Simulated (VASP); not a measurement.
Here is the system:

```xyz
2
Lattice="0.0464 3.0957 3.0957 3.0957 0.0464 3.0957 3.1421 3.1421 0.0000" Properties=species:S:1:pos:R:3 pbc="T T T"
Cd     6.2842     6.2842     6.1913
Se     1.5711     1.5711     1.5478
```

Method: PBE GGA, VASP's PBE PAW potentials (set 64) (plane waves; VASP). Run with 480 eV cut-off, 8×8×8 Γ-centred mesh, Gaussian smearing of 0.050 eV, potentials Cd Se.

Question: What does the run give for the energy per atom (σ→0), band gap (on the k-mesh) with the smallest direct gap where there is one?

Answer: 
```
Property                                      Value
-----------------------------------  --------------
band gap (on the k-mesh)                    0.46 eV
smallest direct gap (on the k-mesh)         0.46 eV
energy per atom (σ→0)                -2.746 eV/atom
```

Only differences to runs with the same potentials and settings are physical.

The compound is CdSe in the zinc blende structure, whereas wurtzite is the usual form. This cell was strained or had an atom moved on purpose.
